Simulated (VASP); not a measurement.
These are PBE GGA, VASP's PBE PAW potentials (set 64) (plane waves; VASP) values and carry that method's errors.

Input for VASP

File KPOINTS:
```
Automatic mesh
0
Gamma
10 10 10
0 0 0
```

File POSCAR:
```
As
1
    3.5808442239    -1.9098316050    -0.0026906552
    3.5808442239     1.9098316050    -0.0026906552
    2.6442888083     0.0000000000     3.1581029982
As
2
Direct
  0.2270880827   0.2270880827   0.2270880827
  0.7729119173   0.7729119173   0.7729119173
```

INCAR:
```
! general
SYSTEM =As
PREC   =Accurate
ENCUT  =480
LREAL  =.FALSE.
LASPH  =.TRUE.

! electronic loop
EDIFF  =1E-7
NELM   =100
ALGO   =Normal
LMAXMIX=4

! smearing
ISMEAR =1
SIGMA  =0.1

! functional
GGA    =PE

! ions
ISIF   =2

! output
LWAVE  =.FALSE.
LCHARG =.FALSE.
```

POTCAR, in this order: As (PBE.64 set). Program: vasp_std.

The run wrote:

### OSZICAR
```
       N       E                     dE             d eps       ncg     rms          rms(c)
DAV:   1     0.295092160658E+02    0.29509E+02   -0.41681E+03  5084   0.868E+02
DAV:   2    -0.810008478192E+01   -0.37609E+02   -0.36368E+02  7624   0.119E+02
DAV:   3    -0.933124186908E+01   -0.12312E+01   -0.12269E+01  5974   0.260E+01
DAV:   4    -0.933772603515E+01   -0.64842E-02   -0.64824E-02  6336   0.197E+00
DAV:   5    -0.933774141125E+01   -0.15376E-04   -0.15376E-04  5815   0.889E-02    0.328E+00
DAV:   6    -0.932799660345E+01    0.97448E-02   -0.61493E-03  5667   0.605E-01    0.198E+00
DAV:   7    -0.932353967534E+01    0.44569E-02   -0.12714E-02  5535   0.909E-01    0.840E-02
DAV:   8    -0.932364332406E+01   -0.10365E-03   -0.56331E-04  5255   0.179E-01    0.377E-02
DAV:   9    -0.932369161553E+01   -0.48291E-04   -0.84549E-05  5845   0.714E-02    0.110E-02
DAV:  10    -0.932369143486E+01    0.18067E-06   -0.76216E-06  5947   0.187E-02    0.431E-03
DAV:  11    -0.932369141187E+01    0.22990E-07   -0.12270E-06  5295   0.872E-03    0.155E-03
DAV:  12    -0.932369153675E+01   -0.12488E-06   -0.57004E-08  3006   0.169E-03    0.285E-04
DAV:  13    -0.932369155929E+01   -0.22539E-07   -0.17193E-08  2618   0.103E-03
   1 F= -.93236916E+01 E0= -.93236577E+01  d E =-.101450E-03
```

**OUTCAR**
```
------------------------ aborting loop because EDIFF is reached ----------------------------------------
  FORCE on cell =-STRESS in cart. coord.  units (eV):
  Direction    XX          YY          ZZ          XY          YZ          ZX
  --------------------------------------------------------------------------------------
  Total        1.1083448      0.3591456      0.5800869      0.0000000      0.0000000     -0.4244599
  in kB       41.0842659     13.3128538     21.5027365      0.0000000      0.0000000    -15.7339332
  external PRESSURE =      25.2999520 kB  Pullay stress =       0.0000000 kB
  volume of cell :       43.22
      direct lattice vectors                 reciprocal lattice vectors
     3.580844224 -1.909831605 -0.002690655     0.139544083 -0.261803187 -0.116840665
     3.580844224  1.909831605 -0.002690655     0.139544083  0.261803187 -0.116840665
     2.644288808  0.000000000  3.158102998     0.000237779  0.000000000  0.316446691
 POSITION                                       TOTAL-FORCE (eV/Angst)
 -----------------------------------------------------------------------------------
      2.22682      0.00000      0.71595         0.374386      0.000000     -0.053368
      7.57916      0.00000      2.43678        -0.374386      0.000000      0.053368
 -----------------------------------------------------------------------------------
    total drift:                               -0.000000     -0.000000     -0.000000
  FREE ENERGIE OF THE ION-ELECTRON SYSTEM (eV)
  ---------------------------------------------------
  free  energy   TOTEN  =        -9.3236915593 eV

  energy  without entropy=       -9.3235901091  energy(sigma->0) =       -9.32365774
```
(Selected blocks of OUTCAR.)

The compound is As in the a7 structure. This cell was strained or had an atom moved on purpose.
